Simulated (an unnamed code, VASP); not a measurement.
# Cross-check of SiGe3 between VASP and the unnamed code

Wanted: the spread between two codes on one cell, functional and k mesh. The cell is generated by rule, not measured, and may not be a known phase. The cell is taken from a series of runs on this material, whose earlier steps may have relaxed, scaled, displaced or heated it; both programs get it as it stands.

Main program and level: unnamed code; plane waves, with VASP 6.6.1 beside it; LDA.

The structure was built from a prototype and need not be the compound's stable phase.

### Step 1. The structure

Symmetry: Pmma, No. 51, orthorhombic system. Conventional cell: a = 3.962 Å, b = 3.962 Å, c = 11.205 Å, α = 90.00°, β = 90.00°, γ = 90.00°. Nearest to Ge lie 2 Si at 2.43 Å and 2 Ge at 2.43 Å. Ge has 4 Ge at 2.43 Å nearest. Nearest to Ge lie 4 Ge at 2.43 Å. Nearest to Si lie 2 Ge at 2.43 Å and 2 Si at 2.43 Å. Farther neighbours are not listed.

### Step 2. VASP: single point, LDA

With cell and atoms fixed, the geometry can't cause a difference; cores, projectors, grids and the points listed under the comparison can.

Lines of VASP's logs that name or quote its potential files are left out.

Input file INCAR:

```
SYSTEM = SiGe3
PREC = Accurate
ENCUT = 500
EDIFF = 1E-06
NELM = 120
ISMEAR = 0
SIGMA = 0.1
LREAL = .FALSE.
ALGO = Normal
GGA = PW92
NBANDS = 57
LORBIT = 11
LWAVE = .FALSE.
LCHARG = .FALSE.
ISIF = 2
LASPH = .TRUE.
GGA_COMPAT = .FALSE.
EFERMI = MIDGAP
KPAR = 2
```

Input file POSCAR:

```
SiGe3
1.0
    2.8012500000      2.8012500000      0.0000000000
   -2.8012500000      2.8012500000      0.0000000000
    0.0000000000      0.0000000000     11.2050000000
Ge Si
6 2
Direct
    0.5000000000      0.5000000000      0.2500000000
    0.0000000000      0.5000000000      0.3750000000
    0.0000000000      0.0000000000      0.5000000000
    0.5000000000      0.0000000000      0.6250000000
    0.5000000000      0.5000000000      0.7500000000
    0.0000000000      0.5000000000      0.8750000000
    0.0000000000      0.0000000000      0.0000000000
    0.5000000000      0.0000000000      0.1250000000
```

Input file KPOINTS:

```
Automatic mesh
0
Gamma
4 4 2
0 0 0
```

PAW data sets: Ge_d and Si (LDA family, release 64).

The run is started by

```
> mpirun -np 2 vasp_std
```

Numbers of over 12 decimals in the logs are rounded to 6 here.

What it wrote:

```text
[banner, memory and clock lines left out]
running    2 mpi-ranks, on    1 nodes
 distrk:  each k-point on    1 cores,    2 groups
 distr:  one band on    1 cores,    1 groups

 POSCAR found type information on POSCAR GeSi
 POSCAR found :  2 types and       8 ions
|                                                                             |
|               ----> ADVICE to this user running VASP <----                  |
|                                                                             |
|     You enforced a specific xc type in the INCAR file but a different       |
|     [... a line on the potential file left out ...]
|     I HOPE YOU KNOW WHAT YOU ARE DOING!                                     |
|                                                                             |

 LDA part: xc-table for (Slater(with rela. corr.)+PW92), standard interpolation
 POSCAR, INCAR and KPOINTS ok, starting setup
 FFT: planning ... GRIDC
 FFT: planning ... GRID_SOFT
 FFT: planning ... GRID
 WAVECAR not read
 entering main loop
       N       E                     dE             d eps       ncg     rms          rms(c)
DAV:   1     0.105401948170E+04    0.10540E+04   -0.41828E+04  2493   0.389E+03
DAV:   2     0.163980530177E+03   -0.89004E+03   -0.85607E+03  2052   0.103E+03
DAV:   3    -0.271286609350E+02   -0.19111E+03   -0.18562E+03  2218   0.243E+02
DAV:   4    -0.429308402093E+02   -0.15802E+02   -0.15615E+02  2403   0.773E+01
DAV:   5    -0.433882870429E+02   -0.45745E+00   -0.45651E+00  2362   0.148E+01    0.754E+00
DAV:   6    -0.428531499522E+02    0.53514E+00   -0.33632E-01  2731   0.335E+00    0.432E+00
DAV:   7    -0.425838158570E+02    0.26933E+00   -0.42876E-01  2338   0.375E+00    0.330E-01
DAV:   8    -0.425874041134E+02   -0.35883E-02   -0.43544E-02  2542   0.413E+00    0.238E-01
DAV:   9    -0.425879163486E+02   -0.51224E-03   -0.41164E-03  3317   0.114E+00    0.122E-01
DAV:  10    -0.425880544512E+02   -0.13810E-03   -0.63586E-04  2564   0.236E-01    0.434E-02
DAV:  11    -0.425880866453E+02   -0.32194E-04   -0.17186E-04  2525   0.109E-01    0.160E-02
DAV:  12    -0.425880829424E+02    0.37028E-05   -0.12541E-05  2586   0.268E-01    0.709E-03
DAV:  13    -0.425880831169E+02   -0.17442E-06   -0.32022E-06  1933   0.837E-02
   1 F= -.42588083E+02 E0= -.42586843E+02  d E =-.248094E-02
```

From OUTCAR (step 2):

```text
ion  position               nearest neighbor table
   1  0.500  0.500  0.250-   2 2.43   8 2.43   8 2.43   2 2.43
   2  0.000  0.500  0.375-   1 2.43   3 2.43   3 2.43   1 2.43
   3  0.000  0.000  0.500-   2 2.43   4 2.43   2 2.43   4 2.43
   4  0.500  0.000  0.625-   3 2.43   5 2.43   5 2.43   3 2.43
   5  0.500  0.500  0.750-   4 2.43   6 2.43   4 2.43   6 2.43
   6  0.000  0.500  0.875-   5 2.43   7 2.43   7 2.43   5 2.43
   7  0.000  0.000  0.000-   6 2.43   8 2.43   6 2.43   8 2.43
   8  0.500  0.000  0.125-   1 2.43   7 2.43   1 2.43   7 2.43

  LATTYP: Found a simple tetragonal cell.
 ALAT       =     3.9615657416
 C/A-ratio  =     2.8284271247

 Subroutine GETGRP returns: Found  8 space group operations
 (whereof  4 operations were pure point group operations)

The static configuration has the point symmetry C_2v.
 The point group associated with its full space group is D_2h.

 Found     18 irreducible k-points:

   k-points           NKPTS =     18   k-points in BZ     NKDIM =     18   number of bands    NBANDS=     57

   dimension x,y,z NGX =    30 NGY =   30 NGZ =   84
   dimension x,y,z NGXF=    60 NGYF=   60 NGZF=  168

   ENCUT  =  500.0 eV  36.75 Ry    6.06 a.u.   7.22  7.22 20.43*2*pi/ulx,y,z

   NELECT =      92.0000    total number of electrons

 k-points in reciprocal lattice and weights: Automatic mesh
   0.00000000  0.00000000  0.00000000       0.031
   0.25000000  0.00000000  0.00000000       0.062
   0.00000000  0.25000000  0.00000000       0.062
   0.50000000  0.00000000  0.00000000       0.031
   0.00000000  0.50000000  0.00000000       0.031
   0.25000000  0.25000000  0.00000000       0.125
   0.50000000  0.25000000  0.00000000       0.062
  -0.25000000  0.50000000  0.00000000       0.062
   0.50000000  0.50000000  0.00000000       0.031
[...]
-0.25000000  0.50000000  0.50000000       0.062
   0.50000000  0.50000000  0.50000000       0.031

 average (electrostatic) potential at core
       1 -74.9924       2 -75.0718       3 -75.0688       4 -75.0688       5 -75.0718
       6 -74.9924       7 -86.2000       8 -86.2000

 E-fermi :   5.1041

 k-point     1 :       0.0000    0.0000    0.0000
  band No.  band energies     occupation
    ...
     42       2.9958      2.00000
     43       3.0220      2.00000
     44       4.9754      1.93129
     45       4.9944      1.87943
     46       4.9961      1.87342
     47       5.4502      0.00000
     48       5.6455      0.00000
     49       5.7617      0.00000
     50       5.9032      0.00000
     51       6.0400      0.00000
    ...

 k-point     2 :       0.2500    0.0000    0.0000
  band No.  band energies     occupation
    ...
     42       2.8768      2.00000
     43       3.2345      2.00000
     44       3.2582      2.00000
     45       3.2999      2.00000
     46       4.6327      2.00000
     47       6.0721      0.00000
     48       6.6391      0.00000
     49       6.7675      0.00000
     50       6.9578      0.00000
     51       8.0340      0.00000
    ...

 k-point     3 :       0.0000    0.2500    0.0000
  band No.  band energies     occupation
    ...
     42       2.9035      2.00000
     43       3.2392      2.00000
     44       3.2564      2.00000
     45       3.2972      2.00000
     46       4.6320      2.00000
     47       6.0528      0.00000
     48       6.6611      0.00000
     49       6.7109      0.00000
     50       6.9743      0.00000
     51       8.0448      0.00000
    ...

  Total       -1.1552984     -1.1552984     -2.9453891      0.1068223      0.0000000      0.0000000
  in kB      -10.5258982    -10.5258982    -26.8353747      0.9732553      0.0000000      0.0000000
  external PRESSURE =     -15.9623903 kB  Pullay stress =       0.0000000 kB

  energy-cutoff  :      500.00
  volume of cell :      175.85
      direct lattice vectors                 reciprocal lattice vectors
     2.801250000  2.801250000  0.000000000     0.178491745  0.178491745  0.000000000
    -2.801250000  2.801250000  0.000000000    -0.178491745  0.178491745  0.000000000
     0.000000000  0.000000000 11.205000000     0.000000000  0.000000000  0.089245872

 POSITION                                       TOTAL-FORCE (eV/Angst)
 -----------------------------------------------------------------------------------
      0.00000      2.80125      2.80125         0.000000     -0.000000     -0.463100
     -1.40063      1.40063      4.20188         0.000000     -0.000000     -0.002341
      0.00000      0.00000      5.60250        -0.000000      0.000000      0.006147
      1.40063      1.40063      7.00312        -0.000000      0.000000     -0.006147
      0.00000      2.80125      8.40375        -0.000000     -0.000000      0.002341
     -1.40063      1.40063      9.80438         0.000000     -0.000000      0.463100
      0.00000      0.00000      0.00000         0.000000     -0.000000      0.411011
      1.40063      1.40063      1.40063         0.000000     -0.000000     -0.411011
 -----------------------------------------------------------------------------------
    total drift:                               -0.000000      0.000000      0.000000

  FREE ENERGIE OF THE ION-ELECTRON SYSTEM (eV)
  ---------------------------------------------------
  free  energy   TOTEN  =       -42.5880831169 eV

  energy  without entropy=      -42.5856021731  energy(sigma->0) =      -42.58684264

 total charge
# of ion       s       p       d       tot
------------------------------------------
    1        1.123   1.317  10.025  12.465
    2        1.129   1.306  10.028  12.462
    3        1.128   1.308  10.028  12.464
    4        1.128   1.308  10.028  12.464
    5        1.129   1.306  10.028  12.462
    6        1.123   1.317  10.025  12.465
    7        0.760   0.887   0.000   1.647
    8        0.760   0.887   0.000   1.647
--------------------------------------------------
tot          8.280   9.635  60.160  78.075

[... 3 further parts left out ...]
```

The gap is read on the k-mesh alone, so it is an upper bound where the band edges lie off the mesh. The gap is under twice the smearing width, so the edge states are partly filled and the run can't tell a small gap from a semimetal.

### Step 3. The unnamed code: single point, LDA

The unnamed code runs on its default PAW (the set named soft_2) files.

The same cell, functional (in two slightly different forms), mesh and smearing now go to the unnamed code, which takes its cutoff from its data sets.

Input file input.yaml:

```yaml
crystal:
  lattice:
    - [2.80125, 2.80125, 0.0]
    - [-2.80125, 2.80125, 0.0]
    - [0.0, 0.0, 11.205]
  atoms:
    - { symbol: Ge, position: [0.5, 0.5, 0.25] }
    - { symbol: Ge, position: [0.0, 0.5, 0.375] }
    - { symbol: Ge, position: [0.0, 0.0, 0.5] }
    - { symbol: Ge, position: [0.5, 1.0, 0.625] }
    - { symbol: Ge, position: [0.5, 0.5, 0.75] }
    - { symbol: Ge, position: [0.0, 0.5, 0.875] }
    - { symbol: Si, position: [0.0, 0.0, 0.0] }
    - { symbol: Si, position: [0.5, 1.0, 0.125] }
kpoints:
  mp_grid: { grid: [4, 4, 2] }
hamiltonian:
  xc: lda
scf:
  occupations: { method: gaussian, width: 0.1 }
output:
  forces: true
  stress: true
  eigenvalues: true
```

The run is started by

```
> dft run input.yaml --threads 8 --pin off --max-ram 14336MiB --backend cpu --events-out ev --progress --plain --runs-dir out
```

What it wrote:

```text
Engine: dft, aarch64-unknown-linux-gnu
Pseudopotentials: kind: paw
Pseudopotential: Ge, paw, valence charge 14, recommended cutoff 420 eV (normal), Ge.paw
Pseudopotential: Si, paw, valence charge 4, recommended cutoff 420 eV (normal), Si.paw
Functional definition: SPW92
  exchange = slater_x
  correlation = pw_c
Crystal: 8 atoms, lattice volume = 175.851 Å³
Basis set: ecut = 420 eV, 3413 PW (Γ)
Bands: 56, of which v1, the nominal top of the filled ones, is band 46 counted from 1 (45 counted from 0)
Symmetry: 8 space group operations
Space group: Pmma (ITA 51), of the structure as read, at distance tolerance 5.6e-5 Å
k-points: 18 of 32
Non-local potential: Ge, projectors of the file, l = 0: 2, l = 1: 2, l = 2: 3, l = 3: 1
Non-local potential: Si, projectors of the file, l = 0: 2, l = 1: 2, l = 2: 2
PAW form: soft (Blöchl's): semilocal exchange-correlation on the pseudo side does not see the compensation charge
PAW frozen core: Ge, regenerated for the run's functional, and the local potential with it (the file was generated under x = pbe(κ = 0.804, μ = 0.219515), c = pbe(β = 0.066725))
PAW frozen core: Si, regenerated for the run's functional, and the local potential with it (the file was generated under x = pbe(κ = 0.804, μ = 0.219515), c = pbe(β = 0.066725))
PAW one-centre angular grid: Ge, 590 points (default); XC on 64 Gauss nodes
PAW one-centre angular grid: Si, 110 points (default); XC on 64 Gauss nodes
Initial density: superposition of atomic densities (neutral atoms: chi_scale 0, normalization atom), corrected by the library's trained network
Initial wavefunctions: pseudopotential atomic-orbital guess
Functional: x = slater, c = lda
SCF iter   1: F=—  HF=-26511.144297 eV  |F-HF|=—  |Δ(HF+E_count)|=         —  Δρ=4.50e-3  dr2=6.24e-2  ethr=1.77e-3  ⟨swp⟩=5.8  Hψ=3703  notcnv=0  defer=1
preconditioner: auto → LDOS  [insulator: Δε(μ)=0.161 eV  Ē_g=21.051 eV  σ=0.100 eV  W_gap=0.73  n_scr=48 (ndim 8)  ℏωp=26.9 eV  f_vac=0.032  D(μ)=0.59/eV (n_scr^D=2)  ε∞_Penn≈2.6  β→1.0]
SCF iter   2: F=—  HF=-26511.138596 eV  |F-HF|=—  |Δ(HF+E_count)|=   5.70e-3  Δρ=1.82e-3  dr2=7.29e-2  ethr=6.78e-5  ⟨swp⟩=2.6  Hψ=1518  notcnv=0  defer=59
SCF iter   3: F=—  HF=-26511.129035 eV  |F-HF|=—  |Δ(HF+E_count)|=   9.56e-3  Δρ=6.08e-4  dr2=6.00e-3  ethr=6.78e-5  ⟨swp⟩=2.0  Hψ=1174  notcnv=0  defer=59
SCF iter   4: F=—  HF=-26511.128119 eV  |F-HF|=—  |Δ(HF+E_count)|=   9.16e-4  Δρ=1.00e-4  dr2=9.72e-5  ethr=6.52e-6  ⟨swp⟩=1.7  Hψ=1100  notcnv=0  defer=24
automatic band count: iteration 4 solves 54 bands in place of 56: the levels show a gap, and the empty bands left out lie too high to hold charge; the band table lists the bands solved (type scf.n_extra_bands for more)
SCF iter   5: F=—  HF=-26511.128096 eV  |F-HF|=—  |Δ(HF+E_count)|=   2.37e-5  Δρ=3.64e-5  dr2=2.67e-6  ethr=1.06e-7  ⟨swp⟩=2.3  Hψ=1605  notcnv=0  defer=5
SCF iter   6: F=—  HF=-26511.128094 eV  |F-HF|=—  |Δ(HF+E_count)|=   1.76e-6  Δρ=7.17e-6  dr2=1.85e-7  ethr=2.90e-9  ⟨swp⟩=2.0  Hψ=1751  notcnv=0  defer=5
SCF iter   7: F=-26511.128094 eV  HF=-26511.128094 eV  |F-HF|=3.88e-9  |Δ(HF+E_count)|=   6.36e-8  Δρ=1.61e-6  dr2=4.30e-9  ethr=1.09e-10  ⟨swp⟩=8.3  Hψ=3882  notcnv=0
SCF 1 converged in 7 iterations: F = -26511.128094 eV  dr2 = 4.30e-9
  greatest PAW one-centre occupation: 0.998 electrons in one spin orbital (limit 2), on the Ge atom at site 4 (counted from 0), in its partial waves of l = 2
SCF converged after 7 iterations
Free energy (F): -26511.128094 eV
Harris-Foulkes:  -26511.128094 eV  (|F-HF|=3.88e-9)
Internal energy: -26511.125156 eV  (E = F + TS)
E sigma→0 (E₀):  -26511.126625 eV
Entropy (-TS):   -0.002938 eV (-0.367 meV/atom)
Fermi energy:    7.885109 eV
--- Per-component energies (eV) ---
  E_band       = -941.726868
  E_kinetic    = 753.368567
  E_local      = -17503.779239  (includes V_loc(G=0)·N_el)
  E_nonlocal   = 2585.217706
  E_hartree    = 7810.572719
  E_xc         = -561.109554
  E_vxc        = -485.506373  (∫ρ·V_xc dr)
  E_paw        = -12622.337505  (= ΣΔE_a)
  E_vpaw       = -1912.174188  (= ΣTr[D̂ρ^β])
  E_aug_tail   = 0.001674  (compensation charges beyond the density's cutoff)
  E_ewald      = -6984.678142
  E_core_change = 11.618619  (= ΣΔE_core)
  E_smearing   = -0.002938  (= −TS)
  E_closure    = -0.000000  (closes the sum)
  Σ components = -26511.128094   (vs F -26511.128094, Δ=0.00e0)
--- Forces (eV/Å), atoms counted from 1 ---
  atom   1  Ge     0.00000000     0.00000000    -0.45284109
  atom   2  Ge     0.00000000     0.00000000    -0.00290969
  atom   3  Ge     0.00000000     0.00000000     0.00763765
  atom   4  Ge     0.00000000     0.00000000    -0.00763765
  atom   5  Ge     0.00000000     0.00000000     0.00290969
  atom   6  Ge     0.00000000     0.00000000     0.45284109
  atom   7  Si     0.00000000     0.00000000     0.40829085
  atom   8  Si     0.00000000     0.00000000    -0.40829085
  max |Σ_I F_I| component: 5.55e-17 eV/Å
--- Stress (GPa, compression-positive) ---
       -1.092190       0.099172       0.000000
        0.099172      -1.092190       0.000000
        0.000000       0.000000      -2.733583
  P = ⅓ Tr σ = -1.6393 GPa (-16.393 kbar)
--- Band table (eV; the first three rows and the last of 18) ---
  k-point 0: bands = [... 42 lower, 5.8121, 7.7647, 7.7839, 7.7854, 8.2191, 8.4309, 8.5304, 8.6882, ... 4 higher]
  k-point 1: bands = [... 42 lower, 6.8438, 6.8589, 6.9742, 6.9908, 8.2053, 8.3011, 9.2411, 9.2583, ... 4 higher]
  k-point 2: bands = [... 42 lower, 6.0285, 6.0464, 6.0884, 7.4217, 8.8380, 9.4382, 9.4889, 9.7502, ... 4 higher]
  k-point 17: bands = [... 42 lower, 4.2576, 4.2576, 4.2827, 4.2827, 9.4318, 9.4318, 9.6307, 9.6307, ... 4 higher]
```

Wall time 1.6 s (8 threads of Arm Neoverse V1, shared host); peak memory 0.75 GiB.

The run ends at a pressure of -1.64 GPa, with forces up to 0.45 eV/Å.

### Step 4. Side by side

Known differences besides the potentials themselves: the cutoff is 420 eV in the unnamed code and 500 eV in VASP; VASP's log shows a relativistic correction to its local exchange, the unnamed code's none. Total energies have different zeros and are not compared.

Both answers:

| quantity | unnamed code | VASP | difference |
| --- | --- | --- | --- |
| pressure (GPa) | -1.64 | -1.60 | -0.04 |

Forces (eV/Å; atoms numbered as in POSCAR):

| atom | unnamed code x, y, z | VASP x, y, z |
| --- | --- | --- |
| Ge1 | 0.000, 0.000, -0.453 | 0.000, 0.000, -0.463 |
| Ge2 | 0.000, 0.000, -0.003 | 0.000, 0.000, -0.002 |
| Ge3 | 0.000, 0.000, 0.008 | 0.000, 0.000, 0.006 |
| Ge4 | 0.000, 0.000, -0.008 | 0.000, 0.000, -0.006 |
| Ge5 | 0.000, 0.000, 0.003 | 0.000, 0.000, 0.002 |
| Ge6 | 0.000, 0.000, 0.453 | 0.000, 0.000, 0.463 |
| Si7 | 0.000, 0.000, 0.408 | 0.000, 0.000, 0.411 |
| Si8 | 0.000, 0.000, -0.408 | 0.000, 0.000, -0.411 |

The forces differ by 3.1 meV/Å r.m.s., which is 1.7 % of the r.m.s. force of 0.179 eV/Å (both taken over all components).

### Step 5. Summary of results

| Quantity | Value |
| --- | --- |
| r.m.s. force difference (single point, LDA) | 3.1 meV/Å |

**Reading.** The r.m.s. force difference is 3.1 meV/Å (single point, LDA), within the 12 meV/Å picked in this series as the mark of a large difference. How closely two codes agree says nothing of how well the functional describes the real material.

[Lines on the potential files, build, host, timing and source positions are cut from VASP's logs without a mark.]

[Logs are printed without paths, hosts, clocks, repeated set-up lines and the standing remarks that a program may print on its own settings, such as how far it seeks lower states.]

[Hosts, paths, dates, database ids (printed as entryN), source tags and the programs' standing remarks are cut or masked in the printed files.]

[VASP runs that did not converge can be left out without a line of their own.]
